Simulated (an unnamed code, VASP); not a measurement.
# Cross-check of Al4GaN5 (AlN/GaN superlattice along [0001]) between VASP and the unnamed code, part 2 of 2

One calculation is typed for both programs; each brings its own data sets. How far apart do they land? Of the first pair: The structure shown is the start of the unnamed-code relaxation below; VASP solves that cell, so the two are compared at the walk's first step.

VASP 6.6.1 and the unnamed code.

So far: The structure; the unnamed code: relaxation, LDA.

## Step 3: VASP: single point, LDA, start cell, pair 1

Level of this step: LDA; plane waves and PAW (Al, N, Ga_d) (VASP).

The same cell, functional (in two slightly different forms), mesh and smearing now go to VASP, with its own data sets.

Lines of VASP's logs that name or quote its potential files are left out.

The input, INCAR:

```
SYSTEM = Al4GaN5
PREC = Accurate
ENCUT = 520
EDIFF = 1E-06
NELM = 120
ISMEAR = -1
SIGMA = 0.05
LREAL = Auto
ALGO = Normal
GGA = CA
NBANDS = 256
LORBIT = 11
LWAVE = .FALSE.
LCHARG = .FALSE.
ISIF = 2
LASPH = .TRUE.
GGA_COMPAT = .FALSE.
EFERMI = MIDGAP
KPAR = 4
```

The input, POSCAR:

```
Al4GaN5
1.0
    6.2240000000      0.0000000000      0.0000000000
   -3.1120000000      5.3901400000      0.0000000000
    0.0000000000      0.0000000000     25.1770400000
Al N Ga
32 40 8
Direct
    0.0001504172      0.0006864386      0.0000198594
    0.1678072807      0.3313086488      0.0978391423
    0.0026339865      0.0007049910      0.1980018302
    0.1664744332      0.3265221312      0.2968101095
    0.9959389665      0.9987866734      0.3959718855
    0.1646508683      0.3365960810      0.4932509938
    0.9961885793      0.9986753591      0.5932905536
    0.1627731625      0.3289524947      0.6924205546
    0.0021477950      0.5002467468      0.9990888524
    0.1641497635      0.8359152081      0.0982204421
    0.0032051993      0.5054785219      0.1994118451
    0.1666725660      0.8350803504      0.2972708468
    0.0012163718      0.5048106357      0.3959083355
    0.1667269874      0.8385310957      0.4951217458
    0.9985918600      0.4929742085      0.5941881969
    0.1647739527      0.8260453346      0.6922696234
    0.5019116448      0.0008348577      0.9998315926
    0.6682937213      0.3299357716      0.0983793170
    0.4951783076      0.0005751242      0.1989391922
    0.6631695194      0.3346295272      0.2969292657
    0.4997602099      0.9982672064      0.3942480927
    0.6680648517      0.3376721198      0.4954116926
    0.4944429169      0.9921634689      0.5934216254
    0.6644976906      0.3317910110      0.6935803415
    0.4977517364      0.4987811077      0.9998991144
    0.6690840881      0.8291064796      0.0990307042
    0.4955289719      0.5021761958      0.1988597548
    0.6661434175      0.8312585573      0.2980691932
    0.4972774968      0.4980575644      0.3960989854
    0.6702117540      0.8355070555      0.4955586519
    0.4944961484      0.4932339420      0.5925994478
    0.6664099076      0.8366758563      0.6930719417
    0.1683957736      0.3368558145      0.0238987586
    0.0030110768      0.0044154697      0.1218610289
    0.1619548733      0.3336462504      0.2206693082
    0.0007416191      0.9985269399      0.3194696438
    0.1631660589      0.3352974134      0.4183096980
    0.0037649309      0.9959296048      0.5192190980
    0.1661251175      0.3394160449      0.6174593995
    0.9950887562      0.9990464070      0.7166092599
    0.1682710083      0.3353530706      0.8152586642
    0.0019833688      0.0009461721      0.9197904122
    0.1700931133      0.8338558924      0.0246613581
    0.9962149089      0.4971856019      0.1230605345
    0.1652403926      0.8324088057      0.2204190802
    0.0045521836      0.5000426705      0.3211696053
    0.1696285071      0.8341156259      0.4182699793
    0.9997078604      0.5029182915      0.5177892238
    0.1622342047      0.8311843477      0.6173481871
    0.9910921553      0.4941059045      0.7161882414
    0.1619149624      0.8351731124      0.8171810507
    0.9974956419      0.4980761168      0.9209382835
    0.6699669595      0.3411228651      0.0237716586
    0.4942976153      0.9969499865      0.1239780371
    0.6611183746      0.3325516591      0.2217814326
    0.4918114160      0.9914955827      0.3195093625
    0.6687411213      0.3366146334      0.4204981999
    0.4957161485      0.0011688008      0.5195090447
    0.6662132514      0.3337761171      0.6183490990
    0.4955878372      0.9934250316      0.7149807920
    0.6676127073      0.3332009929      0.8161404200
    0.5012983213      0.9983228636      0.9206801117
    0.6658136491      0.8318522339      0.0215712411
    0.5028683313      0.5069256086      0.1234616937
    0.6661019113      0.8276408405      0.2215987265
    0.4919009218      0.4987440029      0.3211298866
    0.6655192963      0.8312956621      0.4185996448
    0.4999410492      0.5018422527      0.5170107368
    0.6667249412      0.8363419132      0.6170780997
    0.5023467217      0.5000983277      0.7167403317
    0.6664131414      0.8337260257      0.8167600322
    0.5034647542      0.5055156267      0.9191906594
    0.9932309490      0.9984156256      0.7910302403
    0.1692480983      0.3289524947      0.8963484190
    0.9864050741      0.4927330273      0.7915982181
    0.1723303036      0.8310359286      0.8954110571
    0.4963283260      0.9905679630      0.7906886592
    0.6696679305      0.3329412594      0.8953316196
    0.4978364579      0.4956086484      0.7922615208
    0.6634048591      0.8285128030      0.8942393546
```

The input, KPOINTS:

```
Automatic mesh
0
Gamma
3 3 1
0 0 0
```

PAW data sets: Al, N and Ga_d (LDA family, release 64).

Launch:

```
$ mpirun -np 8 vasp_std
```

Numbers of over 12 decimals in the logs are rounded to 6 here.

The log of the run:

```text
[banner, memory and clock lines left out]
running    8 mpi-ranks, on    1 nodes
[...]
|                                                                             |
|           W    W    AA    RRRRR   N    N  II  N    N   GGGG   !!!           |
|           W    W   A  A   R    R  NN   N  II  NN   N  G    G  !!!           |
|           W    W  A    A  R    R  N N  N  II  N N  N  G       !!!           |
|           W WW W  AAAAAA  RRRRR   N  N N  II  N  N N  G  GGG   !            |
|           WW  WW  A    A  R   R   N   NN  II  N   NN  G    G                |
|           W    W  A    A  R    R  N    N  II  N    N   GGGG   !!!           |
|                                                                             |
|     For optimal performance we recommend to set                             |
|       NCORE = 2 up to number-of-cores-per-socket                            |
|     NCORE specifies how many cores store one orbital (NPAR=cpu/NCORE).      |
|     This setting can greatly improve the performance of VASP for DFT.       |
[...]
|     multi-core architectures or massively parallel machines. Do your        |
|     Unfortunately you need to use the default for GW and RPA                |
|     calculations (for HF NCORE is supported but not extensively tested      |
|     yet).                                                                   |
|                                                                             |

 LDA part: xc-table for (Slater(with rela. corr.)+CA(PZ))
 , standard interpolation
 POSCAR, INCAR and KPOINTS ok, starting setup
[...]
entering main loop
       N       E                     dE             d eps       ncg     rms          rms(c)
DAV:   1     0.529532506035E+04    0.52953E+04   -0.14875E+05  2560   0.188E+03
DAV:   2     0.805205936505E+03   -0.44901E+04   -0.41851E+04  2680   0.545E+02
DAV:   3    -0.580899182064E+03   -0.13861E+04   -0.12843E+04  3536   0.231E+02
DAV:   4    -0.722579628309E+03   -0.14168E+03   -0.13921E+03  3376   0.817E+01
[...]
DAV:  16    -0.635238743040E+03    0.56311E-05   -0.13288E-04  4288   0.512E-02    0.130E-02
DAV:  17    -0.635238742403E+03    0.63707E-06   -0.29398E-05  3832   0.239E-02    0.386E-03
DAV:  18    -0.635238742805E+03   -0.40261E-06   -0.61988E-06  2304   0.153E-02
   1 F= -.63523874E+03 E0= -.63523874E+03  d E =-.102439E-12
```

Hardware: 8 MPI ranks of Intel Xeon Platinum 8488C (Sapphire Rapids), shared host.

Parts of OUTCAR (step 3):

```text
  FREE ENERGIE OF THE ION-ELECTRON SYSTEM (eV)
  ---------------------------------------------------
  free  energy   TOTEN  =      -635.2387428052 eV

  energy  without entropy=     -635.2387428052  energy(sigma->0) =     -635.23874281
```

The run ends at a pressure of -2.08 GPa, with forces up to 2.0 eV/Å.

## Step 4: Side by side

Known differences besides the potentials themselves: the two LDA forms differ slightly; the cutoff is 420 eV in the unnamed code and 520 eV in VASP (PREC = Accurate, projectors in real space); VASP's log shows a relativistic correction to its local exchange, the unnamed code's none. Total energies have different zeros and are not compared.

Forces on 8 of the 80 atoms, those with the largest forces and the largest differences (eV/Å; atoms numbered as in POSCAR):

```
atom         unnamed x, y, z            VASP x, y, z
Al11  -0.625, -0.820, -0.877  -0.635, -0.834, -0.883
 N38   -0.995, 0.926, -0.626   -1.006, 0.943, -0.630
 N40   0.562, -0.141, -1.449   0.575, -0.147, -1.491
 N42    0.063, -0.591, 1.522    0.061, -0.609, 1.566
 N61   -0.688, -1.044, 0.994   -0.701, -1.066, 1.014
 N62     0.061, 0.271, 1.230     0.066, 0.276, 1.276
 N72    0.190, -0.952, 1.700    0.195, -0.965, 1.750
Ga75     1.418, 0.996, 0.529     1.441, 1.015, 0.533
```

The forces differ by 11 meV/Å r.m.s., which is 1.9 % of the r.m.s. force of 0.566 eV/Å (both taken over all components).

## Step 5: unnamed code: relaxation, LDA

This run makes the geometry at which the two programs are then compared. The cell compared in this pair holds 830.43 Å³, against 844.65 Å³ for the pair before.

The structure compared here is the end of the unnamed-code relaxation.

This is the run of step 2 again, met here at its other cell.

## Step 6: VASP: single point, LDA, relaxed cell, pair 2

The same cell, functional (in two slightly different forms), mesh and smearing now go to VASP, with its own data sets.

INCAR: that of step 3 with these lines changed.

```diff
@@ -2,3 +2,3 @@
 PREC = Accurate
-ENCUT = 520
+ENCUT = 600
 EDIFF = 1E-06
```

The input, POSCAR:

```
Al4GaN5
1.0
    6.2024400000      0.0000090000      0.0000060000
   -3.1012120000      5.3714520000     -0.0000040000
    0.0000230000     -0.0000070000     24.9256200000
Al N Ga
32 40 8
Direct
    0.9989000000      0.9993500000      0.9992800000
    0.1655700000      0.3326800000      0.0982200000
    0.9989000000      0.9993500000      0.1972400000
    0.1655700000      0.3326900000      0.2962600000
    0.9989100000      0.9993600000      0.3952700000
    0.1655700000      0.3326900000      0.4942900000
    0.9989000000      0.9993600000      0.5933000000
    0.1655700000      0.3326900000      0.6923700000
    0.9989000000      0.4993500000      0.9992800000
    0.1655700000      0.8326800000      0.0982200000
    0.9989000000      0.4993500000      0.1972400000
    0.1655700000      0.8326900000      0.2962600000
    0.9989000000      0.4993600000      0.3952700000
    0.1655700000      0.8326900000      0.4942800000
    0.9989000000      0.4993600000      0.5933000000
    0.1655700000      0.8326900000      0.6923700000
    0.4989000000      0.9993500000      0.9992800000
    0.6655700000      0.3326800000      0.0982200000
    0.4989000000      0.9993500000      0.1972400000
    0.6655700000      0.3326900000      0.2962600000
    0.4989100000      0.9993600000      0.3952700000
    0.6655700000      0.3327000000      0.4942900000
    0.4989000000      0.9993600000      0.5933000000
    0.6655700000      0.3326900000      0.6923700000
    0.4989000000      0.4993500000      0.9992800000
    0.6655700000      0.8326900000      0.0982200000
    0.4989000000      0.4993500000      0.1972400000
    0.6655700000      0.8326900000      0.2962600000
    0.4989100000      0.4993600000      0.3952700000
    0.6655700000      0.8327000000      0.4942900000
    0.4989000000      0.4993600000      0.5933000000
    0.6655700000      0.8326900000      0.6923600000
    0.1655700000      0.3326900000      0.0225700000
    0.9989000000      0.9993500000      0.1215900000
    0.1655700000      0.3326900000      0.2206100000
    0.9989000000      0.9993600000      0.3196200000
    0.1655700000      0.3326900000      0.4186400000
    0.9989000000      0.9993600000      0.5176500000
    0.1655700000      0.3327000000      0.6166700000
    0.9989000000      0.9993600000      0.7153900000
    0.1655700000      0.3326900000      0.8194800000
    0.9989000000      0.9993500000      0.9235700000
    0.1655700000      0.8326800000      0.0225700000
    0.9989000000      0.4993500000      0.1215900000
    0.1655700000      0.8326900000      0.2206100000
    0.9989000000      0.4993500000      0.3196200000
    0.1655700000      0.8326900000      0.4186400000
    0.9989000000      0.4993600000      0.5176500000
    0.1655700000      0.8327000000      0.6166700000
    0.9989000000      0.4993600000      0.7153900000
    0.1655700000      0.8326900000      0.8194800000
    0.9989000000      0.4993500000      0.9235700000
    0.6655700000      0.3326900000      0.0225700000
    0.4989000000      0.9993500000      0.1215900000
    0.6655700000      0.3326900000      0.2206100000
    0.4989000000      0.9993600000      0.3196200000
    0.6655700000      0.3326900000      0.4186400000
    0.4989000000      0.9993600000      0.5176500000
    0.6655700000      0.3327000000      0.6166700000
    0.4989000000      0.9993600000      0.7154000000
    0.6655700000      0.3327000000      0.8194800000
    0.4989000000      0.9993500000      0.9235700000
    0.6655700000      0.8326900000      0.0225700000
    0.4989000000      0.4993500000      0.1215900000
    0.6655700000      0.8326900000      0.2206100000
    0.4989000000      0.4993500000      0.3196200000
    0.6655700000      0.8326900000      0.4186400000
    0.4989000000      0.4993600000      0.5176500000
    0.6655700000      0.8327000000      0.6166700000
    0.4989000000      0.4993600000      0.7153900000
    0.6655700000      0.8326900000      0.8194800000
    0.4989000000      0.4993500000      0.9235700000
    0.9989000000      0.9993600000      0.7935500000
    0.1655700000      0.3326800000      0.8974000000
    0.9989000000      0.4993600000      0.7935500000
    0.1655700000      0.8326900000      0.8974000000
    0.4989100000      0.9993600000      0.7935500000
    0.6655700000      0.3326900000      0.8974000000
    0.4989000000      0.4993600000      0.7935500000
    0.6655700000      0.8326900000      0.8974000000
```

KPOINTS is that of step 3.

Launch:

```
$ mpirun -np 8 vasp_std
```

The log of the run:

```text
[banner, memory and clock lines left out]
running    8 mpi-ranks, on    1 nodes
[...]
[... a notice as in an earlier step ...]

 LDA part: xc-table for (Slater(with rela. corr.)+CA(PZ))
 , standard interpolation
 POSCAR, INCAR and KPOINTS ok, starting setup
[...]
entering main loop
       N       E                     dE             d eps       ncg     rms          rms(c)
DAV:   1     0.579499858644E+04    0.57950E+04   -0.16281E+05  2560   0.208E+03
DAV:   2     0.101691831885E+04   -0.47781E+04   -0.44237E+04  2576   0.607E+02
DAV:   3    -0.561551337438E+03   -0.15785E+04   -0.14571E+04  3592   0.252E+02
DAV:   4    -0.722894823746E+03   -0.16134E+03   -0.15842E+03  3240   0.895E+01
[...]
DAV:  16    -0.636792221032E+03    0.18753E-05   -0.12000E-04  3888   0.687E-02    0.140E-02
DAV:  17    -0.636792224320E+03   -0.32882E-05   -0.66442E-05  4048   0.315E-02    0.702E-03
DAV:  18    -0.636792224485E+03   -0.16529E-06   -0.98491E-06  3080   0.178E-02
   1 F= -.63679222E+03 E0= -.63679222E+03  d E =-.986741E-14
```

OUTCAR, selected parts (step 6):

```text
  FREE ENERGIE OF THE ION-ELECTRON SYSTEM (eV)
  ---------------------------------------------------
  free  energy   TOTEN  =      -636.7922244853 eV

  energy  without entropy=     -636.7922244853  energy(sigma->0) =     -636.79222449
```

The run ends at a pressure of 0.67 GPa, with forces up to 0.028 eV/Å.

## Step 7: Comparison

What differs besides the data sets and the points named for the pairs above, as far as they apply: the cutoff is 420 eV in the unnamed code and 600 eV in VASP (PREC = Accurate, projectors in real space). Total energies have different zeros and are not compared.

The two programs side by side:

```
              quantity  unnamed  VASP  difference
        pressure (GPa)    0.00   0.67       -0.67
gap on the k mesh (eV)   3.230  3.236      -0.005
```

The largest component of a force difference here is 28 meV/Å. A gap on the mesh is an upper bound, since the band edges may lie between its points.

## Step 8: What came out

| Item | Value |
| --- | --- |
| r.m.s. force difference (single point, LDA, start cell, pair 1) | 1.9 % of the r.m.s. force |
| difference in gap on the k mesh (single point, LDA, relaxed cell, pair 2) | -0.0054 eV |
| difference in pressure (single point, LDA, relaxed cell, pair 2) | -0.67 GPa |

The difference in pressure is -0.67 GPa (single point, LDA, relaxed cell, pair 2), within the 1 GPa picked in this series as the mark of a large difference. Such differences can come from data sets, numerical settings and the points named under the comparisons, not from the functional's error against experiment.

[Lines on the potential files, build, host, timing and source positions are cut from VASP's logs without a mark.]

[Logs are printed without paths, hosts, clocks, repeated set-up lines and the standing remarks that a program may print on its own settings, such as how far it seeks lower states.]

[Hosts, paths, dates, database ids (printed as entryN), source tags and the programs' standing remarks are cut or masked in the printed files.]

[VASP runs that did not converge can be left out without a line of their own.]
